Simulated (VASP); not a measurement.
Given:

```xyz
2
Lattice="0.0000 2.5838 2.5838 2.5838 0.0000 2.5838 2.5838 2.5838 0.0000" Properties=species:S:1:pos:R:3 pbc="T T T"
Sr     2.5934     2.5935     2.5768
O     -0.0096    -0.0097     0.0070
```

Calculation: PBE GGA, VASP's PBE PAW potentials (set 64) (plane waves; VASP). Numerical set-up: 400 eV cut-off, 8×8×8 Γ-centred mesh, Fermi-Dirac smearing of 0.010 eV, potentials Sr_sv O.

Question: Estimate the energy per atom (σ→0), band gap (on the k-mesh) with the smallest direct gap where there is one.

Answer: 
```json
{
  "band gap (on the k-mesh)": "3.29 eV",
  "smallest direct gap (on the k-mesh)": "3.39 eV",
  "energy per atom (σ→0)": "-6.032 eV/atom"
}
```

Total energies compare only between runs with the same potentials, cut-off and functional.

The structure comes from a computed database's SrO entry; how it stands against other phases isn't given here. The cell was not relaxed at this level.
